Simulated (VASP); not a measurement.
Crystal: KTaGa3.

```
CELL_PARAMETERS angstrom
4.48468 0.00000 0.00000
0.00000 4.48468 0.00000
0.00000 0.00000 4.48468
ATOMIC_POSITIONS crystal
K 0.00000 0.00000 0.00000
Ta 0.50000 0.50000 0.50000
Ga 0.50000 0.50000 0.00000
Ga 0.00000 0.50000 0.50000
Ga 0.50000 0.00000 0.50000
```

The cell was built by a generator and needn't be a form met in nature.

Base run:

* Program: VASP 6.6.1
* Functional: PBE
* Potentials or basis: VASP PAW PBE potentials, release 64 (K_sv, Ta_pv, Ga_d)
* Cutoff: 520 eV
* k mesh: 4 × 4 × 4
* Occupations: gaussian, width 0.018 eV
* Spin: non-collinear spin, zero start, spin-orbit coupling
* Starting moments: [[0.0, 0.0, 0.0], [0.0, 0.0, 0.0], [0.0, 0.0, 0.0], [0.0, 0.0, 0.0], [0.0, 0.0, 0.0]] μB

Its results: pressure 44.7 GPa.

Problem. The run is repeated on the same cell with these changes: spin from non-collinear spin, zero start, spin-orbit coupling to no spin polarisation; further incar settings from ALGO = Normal; EDIFF = 1e-06; NBANDS = 74 to ALGO = Normal; EDIFF = 1e-07; NBANDS = 38. What comes out?

Solution. Pressure 45.1 GPa.

Caveats: the pressure on the cell as given is tens of GPa.

Not every run made on this cell is shown here.

Wall time of the runs with 5 atoms in the input: PBE single point, 27 s; PBE single point with spin-orbit coupling, 2.2 min. They ran on one MPI rank of Intel Xeon 6975P-C (Granite Rapids). Launch command of the longer: `mpirun -np 1 vasp_ncl > vasp.out`. This isn't a like-for-like benchmark. The hosts were shared with other jobs.
